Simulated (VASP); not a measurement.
# NdN (P-6m2) in VASP: single point with PBE

Aim: the single point of NdN with PBE.

Program: VASP 6.6.1. These are calculated values, not measurements. Logs are shortened: lines on timing, memory, paths and dates and some standing lists are left out, and cuts for length are marked.

**1. The cell of the first run**

Symmetry: P-6m2, No. 187, hexagonal system. Conventional cell: a = 3.386 Å, b = 3.386 Å, c = 3.305 Å, α = 90.00°, β = 90.00°, γ = 120.00°. Within 3.4 Å of Nd (site symmetry -6m2) lie 6 N at 2.56 Å and 8 Nd at 3.30 to 3.39 Å. Within 3.4 Å of N (site symmetry -6m2) lie 6 Nd at 2.56 Å and 8 N at 3.30 to 3.39 Å.

**2. Single point, PBE, collinear spin, ferromagnetic start**

Input file INCAR:

```
PREC = Accurate
ENCUT = 600
EDIFF = 1E-6
ISMEAR = -1
SIGMA = 0.05
LREAL = F
LASPH = T
NELM = 200
ALGO = Normal
ISIF = 2
LWAVE = F
LCHARG = T
ISPIN = 2
MAGMOM = 4.5 0
LORBIT = 11
LMAXMIX = 6
GGA = PE
LELF = T
LVHAR = T
NBANDS = 20
GGA_COMPAT = F
```

Input file KPOINTS:

```
regular mesh
0
Gamma
  9 9 8
```

Input file POSCAR:

```
NdN
1.0
    3.3862792200      0.0000000000      0.0000000000
   -1.6931396100      2.9326038300      0.0000000000
    0.0000000000      0.0000000000      3.3048407500
Nd N
1 1
Direct
    0.0000000000      0.0000000000      0.0000000000
    0.6666666667      0.3333333333      0.5000000000
```

Potentials or basis: VASP PAW PBE potentials, release 64 (Nd, N).

The run is started by

```sh
$ cat potpaw_PBE.64/Nd/POTCAR potpaw_PBE.64/N/POTCAR > POTCAR
$ mpirun -np 1 vasp_std > vasp.out
```

OUTCAR:

```text
PREC = Accurate
   ENCUT = 600
   EDIFF = 1E-6
   ISMEAR = -1
   LREAL = F
   LASPH = T
   NELM = 200
   ISIF = 2
   ISPIN = 2
   LORBIT = 11
   GGA = PE

 ion  position               nearest neighbor table
   1  0.000  0.000  0.000-   2 2.56   2 2.56   2 2.56   2 2.56   2 2.56   2 2.56
   2  0.667  0.333  0.500-   1 2.56   1 2.56   1 2.56   1 2.56   1 2.56   1 2.56

  LATTYP: Found a hexagonal cell.
 ALAT       =     3.3862792200
 C/A-ratio  =     0.9759504563

  Lattice vectors:

 A1 = (   3.3862792200,   0.0000000000,   0.0000000000)
 A2 = (  -1.6931396100,   2.9326038300,   0.0000000000)
 A3 = (   0.0000000000,   0.0000000000,   3.3048407500)

Analysis of symmetry for initial positions (statically):
=====================================================================
 Subroutine PRICEL returns:
 Original cell was already a primitive cell.

 Routine SETGRP: Setting up the symmetry group for a
 hexagonal supercell.

 Subroutine GETGRP returns: Found 12 space group operations
 (whereof 12 operations were pure point group operations)
 out of a pool of 24 trial point group operations.

The static configuration has the point symmetry D_3h.

Analysis of symmetry for dynamics (positions and initial velocities):
=====================================================================
 Subroutine PRICEL returns:
 Original cell was already a primitive cell.

 Routine SETGRP: Setting up the symmetry group for a
 hexagonal supercell.

 Subroutine GETGRP returns: Found 12 space group operations
 (whereof 12 operations were pure point group operations)
 out of a pool of 24 trial point group operations.

The dynamic configuration has the point symmetry D_3h.

Analysis of structural, dynamic, and magnetic symmetry:
=====================================================================
 Subroutine PRICEL returns:
 Original cell was already a primitive cell.

 Routine SETGRP: Setting up the symmetry group for a
 hexagonal supercell.

 Subroutine GETGRP returns: Found 12 space group operations
 (whereof 12 operations were pure point group operations)
 out of a pool of 24 trial point group operations.

The overall configuration has the point symmetry D_3h.

 Subroutine INISYM returns: Found 12 space group operations
 (whereof 12 operations are pure point group operations),
 and found     1 'primitive' translations

----------------------------------------------------------------------------------------

                                     Primitive cell

  volume of cell :      32.8191

  direct lattice vectors                    reciprocal lattice vectors
     3.386279220  0.000000000  0.000000000     0.295309375  0.170496947  0.000000000
    -1.693139610  2.932603830  0.000000000     0.000000000  0.340993894  0.000000000
     0.000000000  0.000000000  3.304840750     0.000000000  0.000000000  0.302586441

  length of vectors
     3.386279220  3.386279221  3.304840750     0.340993894  0.340993894  0.302586441

  position of ions in fractional coordinates (direct lattice)
     0.000000000  0.000000000  0.000000000
     0.666666667  0.333333333  0.500000000

  ion indices of the primitive-cell ions
   primitive index   ion index
                 1           1
                 2           2

----------------------------------------------------------------------------------------

 KPOINTS: regular mesh

Automatic generation of k-mesh.
 Grid dimensions read from file:
 generate k-points for:    9    9    8

 Generating k-lattice:

  Cartesian coordinates                     Fractional coordinates (reciprocal lattice)
     0.032812153  0.018944105  0.000000000     0.111111111  0.000000000  0.000000000
     0.000000000  0.037888210  0.000000000     0.000000000  0.111111111  0.000000000
     0.000000000  0.000000000  0.037823305     0.000000000  0.000000000  0.125000000

  Length of vectors
     0.037888210  0.037888210  0.037823305

  Shift w.r.t. Gamma in fractional coordinates (k-lattice)
     0.000000000  0.000000000  0.000000000

 Subroutine IBZKPT returns following result:
 ===========================================

 Found     60 irreducible k-points:

 Following reciprocal coordinates:
            Coordinates               Weight
  0.000000  0.000000  0.000000      1.000000
  0.111111  0.000000  0.000000      6.000000
  0.222222  0.000000  0.000000      6.000000
  0.333333  0.000000  0.000000      6.000000
  0.444444  0.000000  0.000000      6.000000
  0.111111  0.111111  0.000000      6.000000
[... 16 lines left out ...]
  0.333333  0.222222  0.125000     24.000000
  0.333333  0.333333  0.125000      4.000000
 [... further k-points ...]
   k-points           NKPTS =     60   k-points in BZ     NKDIM =     60   number of bands    NBANDS=     20
   number of dos      NEDOS =    301   number of ions     NIONS =      2
   total plane-waves  NPLWV =  21952
   dimension x,y,z NGX =    28 NGY =   28 NGZ =   28
   dimension x,y,z NGXF=    56 NGYF=   56 NGZF=   56
   ions per type =               1   1
   NGX,Y,Z   is equivalent  to a cutoff of  13.75, 13.75, 14.09 a.u.
   NGXF,Y,Z  is equivalent  to a cutoff of  27.49, 27.49, 28.17 a.u.
 SYSTEM =  unknown system
   PREC   = accura    normal or accurate (medium, high low for compatibility)
   ISTART =      0    job   : 0-new  1-cont  2-samecut
   ICHARG =      2    charge: 1-file 2-atom 10-const
   ISPIN  =      2    spin polarized calculation?
   LNONCOLLINEAR =      F non collinear calculations
   LSORBIT =      F    spin-orbit coupling
   LASPH  =      T    aspherical Exc in radial PAW
   ENCUT  =  600.0 eV  44.10 Ry    6.64 a.u.   6.76  6.76  6.60*2*pi/ulx,y,z
   NELM   =    200;   NELMIN=  2; NELMDL= -5     # of ELM steps
   EDIFF  = 0.1E-05   stopping-criterion for ELM
   LREAL  =      F    real-space projection
   EDIFFG = 0.1E-04   stopping-criterion for IOM
   NSW    =      0    number of steps for IOM
   IBRION =     -1    ionic relax: 0-MD 1-quasi-New 2-CG
   NFREE  =      0    steps in history (QN), initial steepest desc. (CG)
   ISIF   =      2    stress and relaxation
   ISYM   =      2    0-nonsym 1-usesym 2-fastsym
   POTIM  = 0.5000    time-step for ionic-motion
   TEBEG  =    0.0;   TEEND  =   0.0 temperature during run
   PSTRESS=    0.0 pullay stress
   NELECT =      19.0000    total number of electrons
   NUPDOWN=      -1.0000    fix difference up-down
   EMIN   =  10.00;   EMAX   =-10.00  energy-range for DOS
   EFERMI =   0.00;   METHOD = LEGACY
   ISMEAR =    -1;   SIGMA  =   0.05  broadening in eV -4-tet -1-fermi 0-gaus
   EFERMI_NEDOS =   21; number of points for ismear=-14 and -15
   IALGO  =     38    algorithm
   IMIX   =      4    mixing-type and parameters
     AMIX     =   0.40;   BMIX     =  1.00
     AMIX_MAG =   1.60;   BMIX_MAG =  1.00
  volume/ion in A,a.u.               =      16.41       110.74
  Fermi-wavevector in a.u.,A,eV,Ry     =   1.364428  2.578394 25.329455  1.861662
  Thomas-Fermi vector in A             =   2.490744
   LORBIT       =     11    0 simple, 1 ext, 2 COOP (PROOUT), +10 PAW based schemes
   GGA     = PE    functional components
   LHFCALC =     F    Hartree Fock is set to
   AEXX    =    0.0000 exact exchange contribution
   IVDW    =     0    specifies the selected vdW correction
   LEPSILON=     F    determine dielectric tensor
   LRPA    =     F    only Hartree local field effects (RPA)
 spin polarized calculation
  energy-cutoff  :      600.00
  volume of cell :       32.82
 maximum number of plane-waves:      1117
 NGX is ok and might be reduce to    28
   NGX = 13   NGY = 13   NGZ = 13

 number of electron      18.9999998 magnetization       2.9998413

 Free energy of the ion-electron system (eV)
  ---------------------------------------------------
  ext. energy  EPLUGINS =         0.00000000
  ---------------------------------------------------
  free energy    TOTEN  =       -16.86644768 eV

  energy without entropy =      -16.84858912  energy(sigma->0) =      -16.85751840

 E-fermi :   5.8903     XC(G=0): -11.3601

 val. band max:        5.8882450218   @ k =   0.2222   0.1111   0.1250
 cond. band min:       5.9026109913   @ k =   0.2222   0.0000   0.1250
 fundamental gap:      0.0143659695
 Fermi energy:         5.8902594575

 spin component 1

 k-point     1 :       0.0000    0.0000    0.0000
  band No.  band energies     occupation
      1     -31.2130      1.00000
      2     -11.6369      1.00000
      3     -11.5860      1.00000
      4     -11.5860      1.00000
      5      -6.9858      1.00000
      6       4.2333      1.00000
[... 12 lines left out ...]
     19      11.2247      0.00000
     20      13.1491      0.00000
[... 507 lines left out ...]
 k-point    24 :       0.3333    0.3333    0.1250
  band No.  band energies     occupation
      1     -30.9312      1.00000
      2     -13.1513      1.00000
      3     -12.7828      1.00000
      4     -11.5280      1.00000
      5      -5.4923      1.00000
      6       3.4733      1.00000
[... 12 lines left out ...]
     19      11.1934      0.00000
     20      14.5931      0.00000

 [... further k-points ...]

 spin component 2

 k-point     1 :       0.0000    0.0000    0.0000
  band No.  band energies     occupation
      1     -29.8278      1.00000
      2     -10.5557      1.00000
      3     -10.5263      1.00000
      4     -10.5263      1.00000
      5      -7.2197      1.00000
      6       4.2806      1.00000
[... 12 lines left out ...]
     19      11.7407      0.00000
     20      13.7528      0.00000
[... 507 lines left out ...]
 k-point    24 :       0.3333    0.3333    0.1250
  band No.  band energies     occupation
      1     -29.5197      1.00000
      2     -12.3212      1.00000
      3     -11.7805      1.00000
      4     -10.4168      1.00000
      5      -5.6097      1.00000
      6       3.4975      1.00000
[... 12 lines left out ...]
     19      11.9074      0.00000
     20      15.0148      0.00000

 [... further k-points ...]

------------------------ aborting loop because EDIFF is reached ----------------------------------------

  FORCE on cell =-STRESS in cart. coord.  units (eV):
  Direction    XX          YY          ZZ          XY          YZ          ZX
  --------------------------------------------------------------------------------------
  -------------------------------------------------------------------------------------
  Total        0.5493653      0.5493653     -3.0587464      0.0000000      0.0000000     -0.0000000
  in kB       26.8191543     26.8191544   -149.3232235      0.0000000      0.0000000     -0.0000000
  external PRESSURE =     -31.8949716 kB  Pullay stress =       0.0000000 kB

 VOLUME and BASIS-vectors are now :
 -----------------------------------------------------------------------------
  energy-cutoff  :      600.00
  volume of cell :       32.82
      direct lattice vectors                 reciprocal lattice vectors
     3.386279220  0.000000000  0.000000000     0.295309375  0.170496947  0.000000000
    -1.693139610  2.932603830  0.000000000     0.000000000  0.340993894  0.000000000
     0.000000000  0.000000000  3.304840750     0.000000000  0.000000000  0.302586441

 POSITION                                       TOTAL-FORCE (eV/Angst)
 -----------------------------------------------------------------------------------
      0.00000      0.00000      0.00000         0.000000      0.000000      0.000000
      1.69314      0.97753      1.65242        -0.000000     -0.000000      0.000000
 -----------------------------------------------------------------------------------
    total drift:                               -0.000000      0.000000      0.000000

  FREE ENERGIE OF THE ION-ELECTRON SYSTEM (eV)
  ---------------------------------------------------
  free  energy   TOTEN  =       -16.8664476770 eV

  energy  without entropy=      -16.8485891205  energy(sigma->0) =      -16.85751840

 total charge

# of ion       s       p       d       f       tot
--------------------------------------------------
    1        1.992   5.402   0.576   3.154  11.124
    2        1.256   2.334   0.000   0.000   3.590
--------------------------------------------------
tot          3.248   7.736   0.576   3.154  14.714

 magnetization (x)

# of ion       s       p       d       f       tot
--------------------------------------------------
    1       -0.009  -0.108   0.083   2.937   2.903
    2       -0.009  -0.177   0.000   0.000  -0.186
--------------------------------------------------
tot         -0.017  -0.285   0.083   2.937   2.717
```

Wall time 2.9 min (1 thread of Intel Xeon 8259CL, shared host); peak memory 0.24 GiB.

What came out:

| Item | Value |
| --- | --- |
| Free energy | -16.8664 eV |
| Pressure | -3.2 GPa |
| Band gap on the k mesh | zero (filled and empty bands overlap) |
| Net moment | 3.00 μB per cell |
| Site moments | Nd +2.90; N -0.19 μB |
| Valence electrons inside the program's atomic spheres | Nd 11.12; N 3.59 |

Caveat: the magnetic or orbital state may not be the lowest; the stress differs along the axes, from -15 to 3 GPa; spin-orbit coupling is left out, which moves the levels of the heavy elements; semilocal functionals describe open f shells poorly, which spoils levels, moments and volumes. With open d or f shells a metallic result of PBE can be an artefact of self-interaction; +U or a hybrid may open a gap.
